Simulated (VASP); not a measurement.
Consider the following.

```
W
1.0
    0.00000     2.01109     2.01109
    2.01109     0.00000     2.01109
    2.01109     2.01109     0.00000
W
1
Direct
  0.00000   0.00000   0.00000
```

Method: r2SCAN meta-GGA, VASP's PBE PAW potentials (set 64) (plane waves; VASP 6.6.1). Numerical set-up: 400 eV cut-off, 17×17×17 Γ-centred mesh, tetrahedra with Blöchl corrections, potentials W_sv.

Unless said otherwise, spin-orbit coupling is left out, though it shifts the bands of the heavy elements here.

Question: Tabulate the total density of states (states/eV per cell) against energy (eV; zero at the valence-band maximum or, without a gap, the Fermi level).

Answer: 
```
E (eV) | DOS (states/eV)
    -9.98 |  0.00
    -9.86 |  0.00
    -9.62 |  0.00
    -9.50 |  0.00
    -9.26 | # 0.02
    -9.14 | # 0.03
    -8.90 | # 0.04
    -8.78 | # 0.05
    -8.66 | # 0.05
    -8.42 | # 0.06
    -8.30 | ## 0.07
    -8.06 | ## 0.08
    -7.94 | ## 0.08
    -7.82 | ## 0.09
    -7.58 | ## 0.10
    -7.46 | ## 0.11
    -7.22 | ### 0.12
    -7.10 | ### 0.13
    -6.86 | ### 0.14
    -6.74 | ### 0.16
    -6.62 | #### 0.17
    -6.38 | #### 0.20
    -6.26 | ##### 0.22
    -6.02 | ###### 0.29
    -5.90 | ########## 0.43
    -5.78 | ########### 0.48
    -5.54 | ############### 0.69
    -5.42 | ################ 0.73
    -5.18 | ################# 0.78
    -5.06 | ################## 0.79
    -4.82 | ################## 0.81
    -4.70 | #################### 0.91
    -4.58 | ##################### 0.93
    -4.34 | ##################### 0.94
    -4.22 | ##################### 0.94
    -3.98 | ###################### 0.98
    -3.86 | ##################### 0.96
    -3.74 | #################### 0.90
    -3.50 | ############## 0.61
    -3.38 | ############# 0.59
    -3.14 | ####################### 1.03
    -3.02 | ######################## 1.08
    -2.78 | #################### 0.89
    -2.66 | ################## 0.82
    -2.54 | ################# 0.78
    -2.30 | #################### 0.92
    -2.18 | ##################### 0.95
    -1.94 | ######################### 1.11
    -1.82 | ######################### 1.13
    -1.70 | ########################## 1.15
    -1.46 | ######################### 1.13
    -1.34 | ########################### 1.20
    -1.10 | ############################## 1.35
    -0.98 | ############################ 1.25
    -0.74 | ####################### 1.02
    -0.62 | ######################## 1.09
    -0.50 | ######################### 1.13
    -0.26 | ########################### 1.19
    -0.14 | ############################# 1.30
     0.10 | ####################### 1.05
     0.22 | #################### 0.91
     0.34 | ################## 0.80
     0.58 | ############### 0.69
     0.70 | ############### 0.69
     0.94 | ############### 0.69
     1.06 | ############### 0.68
     1.30 | ################ 0.71
     1.42 | ################## 0.80
     1.54 | #################### 0.91
     1.78 | ######################## 1.07
     1.90 | ###################### 0.98
     2.14 | ################## 0.79
     2.26 | ################# 0.75
     2.38 | ################ 0.71
     2.62 | ############## 0.62
     2.74 | ############## 0.61
     2.98 | ############### 0.68
     3.10 | ############### 0.67
     3.34 | ############### 0.66
     3.46 | ############### 0.66
```
Within 2 eV below the Fermi level the largest weight inside VASP's projection spheres is W d.

The structure comes from a measured W entry (Fm-3m) of the Crystallography Open Database, whose conditions weren't checked. It was relaxed first. This is fcc tungsten, not the bcc phase that is stable at ambient conditions, so the curve isn't that of ordinary tungsten.
